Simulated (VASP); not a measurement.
# B32As32H (a cell with a defect) in VASP: single point with PBEsol

Aim: the single point of B32As32H (a cell with a defect) with PBEsol.

Program: VASP 6.6.1. These are calculated values, not measurements. Logs are shortened: lines on timing, memory, paths and dates and some standing lists are left out, and cuts for length are marked.

## Step 1: The cell of the first run

The cell holds a defect, 65 atoms: a = 9.536 Å, b = 9.536 Å, c = 9.536 Å, α = 90.00°, β = 90.00°, γ = 90.00°.

## Step 2: Single point, PBEsol

Input file INCAR:

```
SYSTEM = B32As32H
PREC     = Accurate       ! precision mode
ENCUT    = 420            ! plane-wave cutoff, eV
EDIFF    = 1E-6           ! SCF threshold, eV
ISMEAR   = -1             ! smearing method
SIGMA    = 0.05           ! smearing width, eV
LREAL    = Auto         
LASPH    = .True.         ! aspherical terms in the spheres
NELM     = 120            ! most SCF steps
ALGO     = Normal         ! electronic algorithm
ISIF     = 2              ! what is computed and relaxed
LWAVE    = .False.        ! write WAVECAR
LCHARG   = .True.         ! write CHGCAR
GGA      = PS             ! functional
LELF     = .True.         ! ELF
LVHAR    = .True.       
NELECT   = 258.0        
ISYM     = 0            
NBANDS   = 166            ! bands
GGA_COMPAT= .False.
```

Input file KPOINTS:

```
Automatic mesh
0
Gamma
  1 1 1
  0.25 0.25 0.25
```

Input file POSCAR:

```
B32As32H
1.0
    9.5357640000      0.0000000000      0.0000000000
    0.0000000000      9.5357640000      0.0000000000
    0.0000000000      0.0000000000      9.5357640000
B As H
32 32 1
Direct
    0.9997070000      0.9999560000      0.9996830000
    0.9999170000      0.0000990000      0.5007000000
    0.9994280000      0.4997930000      0.0006910000
    0.9998220000      0.5000720000      0.4994480000
    0.4996090000      0.9996060000      0.0006900000
    0.4998750000      0.0000390000      0.4994550000
    0.4991200000      0.4993730000      0.0022920000
    0.4999720000      0.5001560000      0.4968650000
    0.2500050000      0.2502080000      0.0002030000
    0.2510590000      0.2512890000      0.5014390000
    0.2488100000      0.7492940000      0.9994520000
    0.2500030000      0.7500580000      0.5003560000
    0.7490520000      0.2490360000      0.9994120000
    0.7498580000      0.2502080000      0.5003530000
    0.7492680000      0.7494520000      0.9996210000
    0.7490560000      0.7492740000      0.4992070000
    0.2503270000      0.0001160000      0.2502760000
    0.2490970000      0.0000520000      0.7502520000
    0.2490970000      0.5000840000      0.2501820000
    0.2465580000      0.5001800000      0.7503120000
    0.7492970000      0.9999570000      0.2500890000
    0.7503320000      0.9996270000      0.7499460000
    0.7503240000      0.4998040000      0.2497590000
    0.7520100000      0.4993500000      0.7494970000
    0.9999050000      0.2505400000      0.2502980000
    0.9998350000      0.2493050000      0.7502390000
    0.9997130000      0.7495050000      0.2501170000
    0.9994270000      0.7505500000      0.7499670000
    0.4999060000      0.2492940000      0.2501970000
    0.4999770000      0.2467070000      0.7503020000
    0.4996190000      0.7505510000      0.2498050000
    0.4991330000      0.7521510000      0.7494950000
    0.1250070000      0.1252320000      0.1253740000
    0.1254550000      0.1256640000      0.6255070000
    0.1248520000      0.6255520000      0.1250110000
    0.1240400000      0.6254760000      0.6255650000
    0.6253460000      0.1250830000      0.1249900000
    0.6252790000      0.1242370000      0.6255510000
    0.6246650000      0.6248730000      0.1256850000
    0.6224100000      0.6226100000      0.6271390000
    0.3749920000      0.3751710000      0.1267030000
    0.3775360000      0.3777330000      0.6278920000
    0.3745750000      0.8747600000      0.1249200000
    0.3749850000      0.8765430000      0.6253430000
    0.8745420000      0.3747660000      0.1248960000
    0.8763430000      0.3751800000      0.6253280000
    0.8747580000      0.8749740000      0.1251360000
    0.8745240000      0.8747360000      0.6249210000
    0.3751550000      0.1256810000      0.3758250000
    0.3752100000      0.1242450000      0.8756350000
    0.3752140000      0.6254750000      0.3743970000
    0.3766900000      0.6227080000      0.8728480000
    0.8750190000      0.1252170000      0.3753890000
    0.8746140000      0.1250930000      0.8757010000
    0.8746110000      0.6255420000      0.3752510000
    0.8753500000      0.6248810000      0.8750310000
    0.1254600000      0.3753670000      0.3758180000
    0.1240370000      0.3754050000      0.8756210000
    0.1250220000      0.8752070000      0.3753830000
    0.1248570000      0.8748610000      0.8757020000
    0.6252880000      0.3754140000      0.3743940000
    0.6224120000      0.3769930000      0.8727510000
    0.6253530000      0.8748500000      0.3752420000
    0.6246830000      0.8755330000      0.8750210000
    0.5038880000      0.5039330000      0.7540360000
```

Potentials or basis: VASP PAW PBE potentials, release 64 (B, As, H).

Command:

```sh
$ cat potpaw_PBE.64/B/POTCAR potpaw_PBE.64/As/POTCAR potpaw_PBE.64/H/POTCAR > POTCAR
$ mpirun -np 1 vasp_std > vasp.out
```

OUTCAR:

```text
SYSTEM = B32As32H
   PREC = Accurate
   ENCUT = 420
   EDIFF = 1E-6
   ISMEAR = -1
   LREAL = Auto
   LASPH = .True.
   NELM = 120
   ISIF = 2
   GGA = PS
   NELECT = 258.0
   ISYM = 0

 ion  position               nearest neighbor table
   1  1.000  1.000  1.000-  54 2.06  60 2.06  47 2.07  33 2.07
   2  1.000  0.000  0.501-  48 2.06  59 2.07  53 2.07  34 2.07
   3  0.999  0.500  0.001-  58 2.06  45 2.06  56 2.06  35 2.07
   4  1.000  0.500  0.499-  57 2.06  46 2.06  55 2.06  36 2.07
   5  0.500  1.000  0.001-  50 2.06  43 2.06  64 2.06  37 2.07
   6  0.500  0.000  0.499-  49 2.06  44 2.06  63 2.06  38 2.07
[... 56 lines left out ...]
  63  0.625  0.875  0.375-  16 2.05  21 2.06   6 2.06  31 2.07
  64  0.625  0.876  0.875-  32 2.06   5 2.06  22 2.06  15 2.07
  65  0.504  0.504  0.754-

IMPORTANT INFORMATION: All symmetrisations will be switched off!
NOSYMM: (Re-)initialisation of all symmetry stuff for point group C_1.

----------------------------------------------------------------------------------------

                                     Primitive cell

  volume of cell :     867.0946

  direct lattice vectors                    reciprocal lattice vectors
     9.535764000  0.000000000  0.000000000     0.104868367  0.000000000  0.000000000
     0.000000000  9.535764000  0.000000000     0.000000000  0.104868367  0.000000000
     0.000000000  0.000000000  9.535764000     0.000000000  0.000000000  0.104868367

  length of vectors
     9.535764000  9.535764000  9.535764000     0.104868367  0.104868367  0.104868367

  position of ions in fractional coordinates (direct lattice)
     0.999707000  0.999956000  0.999683000
     0.999917000  0.000099000  0.500700000
     0.999428000  0.499793000  0.000691000
     0.999822000  0.500072000  0.499448000
     0.499609000  0.999606000  0.000690000
     0.499875000  0.000039000  0.499455000
[... 57 lines left out ...]
     0.624683000  0.875533000  0.875021000
     0.503888000  0.503933000  0.754036000

  ion indices of the primitive-cell ions
   primitive index   ion index
                 1           1
                 2           2
                 3           3
                 4           4
                 5           5
                 6           6
[... 57 lines left out ...]
                64          64
                65          65

----------------------------------------------------------------------------------------

 KPOINTS: Automatic mesh

Automatic generation of k-mesh.
 Grid dimensions read from file:
 generate k-points for:    1    1    1

 Generating k-lattice:

  Cartesian coordinates                     Fractional coordinates (reciprocal lattice)
     0.104868367  0.000000000  0.000000000     1.000000000  0.000000000  0.000000000
     0.000000000  0.104868367  0.000000000     0.000000000  1.000000000  0.000000000
     0.000000000  0.000000000  0.104868367     0.000000000  0.000000000  1.000000000

  Length of vectors
     0.104868367  0.104868367  0.104868367

  Shift w.r.t. Gamma in fractional coordinates (k-lattice)
     0.250000000  0.250000000  0.250000000

 Subroutine IBZKPT returns following result:
 ===========================================

 Found      4 irreducible k-points:

 Following reciprocal coordinates:
            Coordinates               Weight
  0.250000  0.250000  0.250000      2.000000
 -0.250000  0.250000  0.250000      2.000000
 -0.250000 -0.250000  0.250000      2.000000
  0.250000 -0.250000  0.250000      2.000000
   k-points           NKPTS =      4   k-points in BZ     NKDIM =      4   number of bands    NBANDS=    166
   number of dos      NEDOS =    301   number of ions     NIONS =     65
   total plane-waves  NPLWV = 262144
   dimension x,y,z NGX =    64 NGY =   64 NGZ =   64
   dimension x,y,z NGXF=   128 NGYF=  128 NGZF=  128
   ions per type =              32  32   1
   NGX,Y,Z   is equivalent  to a cutoff of  11.16, 11.16, 11.16 a.u.
   NGXF,Y,Z  is equivalent  to a cutoff of  22.32, 22.32, 22.32 a.u.
 SYSTEM =  B32As32H
   PREC   = accura    normal or accurate (medium, high low for compatibility)
   ISTART =      0    job   : 0-new  1-cont  2-samecut
   ICHARG =      2    charge: 1-file 2-atom 10-const
   ISPIN  =      1    spin polarized calculation?
   LNONCOLLINEAR =      F non collinear calculations
   LSORBIT =      F    spin-orbit coupling
   LASPH  =      T    aspherical Exc in radial PAW
   ENCUT  =  420.0 eV  30.87 Ry    5.56 a.u.  15.93 15.93 15.93*2*pi/ulx,y,z
   NELM   =    120;   NELMIN=  2; NELMDL= -5     # of ELM steps
   EDIFF  = 0.1E-05   stopping-criterion for ELM
   LREAL  =      T    real-space projection
   EDIFFG = 0.1E-04   stopping-criterion for IOM
   NSW    =      0    number of steps for IOM
   IBRION =     -1    ionic relax: 0-MD 1-quasi-New 2-CG
   NFREE  =      0    steps in history (QN), initial steepest desc. (CG)
   ISIF   =      2    stress and relaxation
   ISYM   =      0    0-nonsym 1-usesym 2-fastsym
   POTIM  = 0.5000    time-step for ionic-motion
   TEBEG  =    0.0;   TEEND  =   0.0 temperature during run
   PSTRESS=    0.0 pullay stress
   NELECT =     258.0000    total number of electrons
   NUPDOWN=      -1.0000    fix difference up-down
   EMIN   =  10.00;   EMAX   =-10.00  energy-range for DOS
   EFERMI =   0.00;   METHOD = LEGACY
   ISMEAR =    -1;   SIGMA  =   0.05  broadening in eV -4-tet -1-fermi 0-gaus
   EFERMI_NEDOS =   21; number of points for ismear=-14 and -15
   IALGO  =     38    algorithm
   IMIX   =      4    mixing-type and parameters
     AMIX     =   0.40;   BMIX     =  1.00
     AMIX_MAG =   1.60;   BMIX_MAG =  1.00
  volume/ion in A,a.u.               =      13.34        90.02
  Fermi-wavevector in a.u.,A,eV,Ry     =   1.092931  2.065339 16.252121  1.194497
  Thomas-Fermi vector in A             =   2.229206
   LORBIT       =      0    0 simple, 1 ext, 2 COOP (PROOUT), +10 PAW based schemes
   GGA     = PS    functional components
   LHFCALC =     F    Hartree Fock is set to
   AEXX    =    0.0000 exact exchange contribution
   IVDW    =     0    specifies the selected vdW correction
   LEPSILON=     F    determine dielectric tensor
   LRPA    =     F    only Hartree local field effects (RPA)
 non-spin polarized calculation
  energy-cutoff  :      420.00
  volume of cell :      867.09
 maximum number of plane-waves:     16959
   NGX = 31   NGY = 31   NGZ = 31

 number of electron     257.9999905 magnetization

 Free energy of the ion-electron system (eV)
  ---------------------------------------------------
  ext. energy  EPLUGINS =         0.00000000
  ---------------------------------------------------
  free energy    TOTEN  =      -384.80449271 eV

  energy without entropy =     -384.80448152  energy(sigma->0) =     -384.80448712

 E-fermi :   6.9671     XC(G=0): -10.7888

 val. band max:        6.3525168804   @ k =  -0.2500  -0.2500   0.2500
 cond. band min:       7.6162209723   @ k =   0.2500   0.2500   0.2500
 fundamental gap:      1.2637040919
 Fermi energy:         6.9670532198

 k-point     1 :       0.2500    0.2500    0.2500
  band No.  band energies     occupation
      1      -9.1482      2.00000
      2      -8.4892      2.00000
      3      -8.4623      2.00000
      4      -8.4620      2.00000
      5      -7.8501      2.00000
      6      -7.8243      2.00000
[... 133 lines left out ...]
    140       8.8813      0.00000
    141       8.8815      0.00000

 k-point     2 :      -0.2500    0.2500    0.2500
  band No.  band energies     occupation
      1      -9.1478      2.00000
      2      -8.4914      2.00000
      3      -8.4622      2.00000
      4      -8.4613      2.00000
      5      -7.8517      2.00000
      6      -7.8233      2.00000
[... 133 lines left out ...]
    140       8.8847      0.00000
    141       8.8861      0.00000

 k-point     3 :      -0.2500   -0.2500    0.2500
  band No.  band energies     occupation
      1      -9.1479      2.00000
      2      -8.4912      2.00000
      3      -8.4624      2.00000
      4      -8.4614      2.00000
      5      -7.8516      2.00000
      6      -7.8235      2.00000
[... 133 lines left out ...]
    140       8.8848      0.00000
    141       8.8860      0.00000

 k-point     4 :       0.2500   -0.2500    0.2500
  band No.  band energies     occupation
      1      -9.1479      2.00000
      2      -8.4911      2.00000
      3      -8.4624      2.00000
      4      -8.4614      2.00000
      5      -7.8515      2.00000
      6      -7.8235      2.00000
[... 133 lines left out ...]
    140       8.8846      0.00000
    141       8.8861      0.00000
 [bands above 141 left out]

------------------------ aborting loop because EDIFF is reached ----------------------------------------

  FORCE on cell =-STRESS in cart. coord.  units (eV):
  Direction    XX          YY          ZZ          XY          YZ          ZX
  --------------------------------------------------------------------------------------
  -------------------------------------------------------------------------------------
  Total       17.0216218     17.0154158     17.0276231     -0.9547147     -0.9412586     -0.9633964
  in kB       31.4517660     31.4402989     31.4628550     -1.7640778     -1.7392141     -1.7801194
  external PRESSURE =      31.4516399 kB  Pullay stress =       0.0000000 kB

 VOLUME and BASIS-vectors are now :
 -----------------------------------------------------------------------------
  energy-cutoff  :      420.00
  volume of cell :      867.09
      direct lattice vectors                 reciprocal lattice vectors
     9.535764000  0.000000000  0.000000000     0.104868367  0.000000000  0.000000000
     0.000000000  9.535764000  0.000000000     0.000000000  0.104868367  0.000000000
     0.000000000  0.000000000  9.535764000     0.000000000  0.000000000  0.104868367

 POSITION                                       TOTAL-FORCE (eV/Angst)
 -----------------------------------------------------------------------------------
      9.53297      9.53534      9.53274         0.027146      0.025676      0.046971
      9.53497      0.00094      4.77456         0.029906      0.032224      0.046495
      9.53031      4.76591      0.00659         0.023821      0.067169      0.041687
      9.53407      4.76857      4.76262         0.028628      0.076848      0.040609
      4.76415      9.53201      0.00658         0.064765      0.027133      0.041671
      4.76669      0.00037      4.76269         0.074288      0.027948      0.039434
[... 57 lines left out ...]
      5.95683      8.34888      8.34399        -0.062109     -0.009543     -0.061203
      4.80496      4.80539      7.19031        -0.156312     -0.150666     -0.148713
 -----------------------------------------------------------------------------------
    total drift:                               -0.018358     -0.036673     -0.044141

  FREE ENERGIE OF THE ION-ELECTRON SYSTEM (eV)
  ---------------------------------------------------
  free  energy   TOTEN  =      -384.8044927072 eV

  energy  without entropy=     -384.8044815242  energy(sigma->0) =     -384.80448712
```

It took 18 min on 1 thread of Intel Xeon 8259CL, shared host; peak memory 0.72 GiB.

Results:

- Free energy: -384.8045 eV
- Largest force: 0.263 eV/Å

Forces in eV/Å, atoms in the order of the input:
```
B    0.027  0.026  0.047
B    0.030  0.032  0.046
B    0.024  0.067  0.042
B    0.029  0.077  0.041
B    0.065  0.027  0.042
B    0.074  0.028  0.039
B    0.076  0.075  0.125
B   -0.008 -0.007  0.104
B    0.035  0.036  0.032
B   -0.037 -0.038 -0.038
B    0.179  0.071  0.070
B    0.036  0.029  0.038
B    0.068  0.184  0.070
B    0.029  0.036  0.038
B    0.047  0.050  0.048
B    0.067  0.068  0.180
B    0.046  0.033  0.032
B    0.039  0.027  0.073
B    0.040  0.075  0.029
B    0.100 -0.006 -0.003
B    0.050  0.025  0.028
B    0.041  0.024  0.067
B    0.042  0.066  0.026
B    0.121  0.077  0.076
B    0.032  0.047  0.029
B    0.026  0.038  0.074
B    0.026  0.049  0.026
B    0.023  0.040  0.065
B    0.072  0.040  0.028
B   -0.008  0.104 -0.005
B    0.064  0.040  0.022
B    0.075  0.124  0.080
As  -0.030 -0.035 -0.035
As  -0.021 -0.026 -0.084
As  -0.039 -0.102 -0.012
As  -0.033 -0.058 -0.083
As  -0.101 -0.042 -0.013
As  -0.058 -0.035 -0.081
As  -0.063 -0.061 -0.006
As  -0.003 -0.001 -0.016
As  -0.039 -0.035 -0.066
As   0.018  0.016  0.021
As  -0.093 -0.053 -0.053
As  -0.040 -0.066 -0.041
As  -0.051 -0.098 -0.053
As  -0.073 -0.039 -0.040
As  -0.032 -0.036 -0.038
As  -0.047 -0.052 -0.097
As  -0.085 -0.027 -0.025
As  -0.078 -0.036 -0.059
As  -0.080 -0.058 -0.036
As  -0.015 -0.012 -0.009
As  -0.030 -0.035 -0.038
As  -0.010 -0.041 -0.098
As  -0.011 -0.096 -0.040
As  -0.010 -0.061 -0.062
As  -0.023 -0.085 -0.027
As  -0.028 -0.079 -0.059
As  -0.032 -0.033 -0.038
As  -0.042 -0.012 -0.094
As  -0.057 -0.082 -0.037
As  -0.006 -0.016  0.000
As  -0.100 -0.010 -0.043
As  -0.062 -0.010 -0.061
H   -0.156 -0.151 -0.149
```

Levels at points of the mesh, in eV from the Fermi level:
| k point | band 127 | band 128 | band 129 | band 130 | band 131 | band 132 |
| --- | --- | --- | --- | --- | --- | --- |
| (0.25, 0.25, 0.25) | -1.31 | -1.31 | -0.64 | 0.65 | 0.65 | 0.82 |

Caveat: the cell carries a net charge on a neutralising background, which shifts energy and pressure; the cell is charged against a uniform background, so pressure and absolute levels hang on convention; the PAW data sets were made with another functional, which shifts forces and pressure a little.
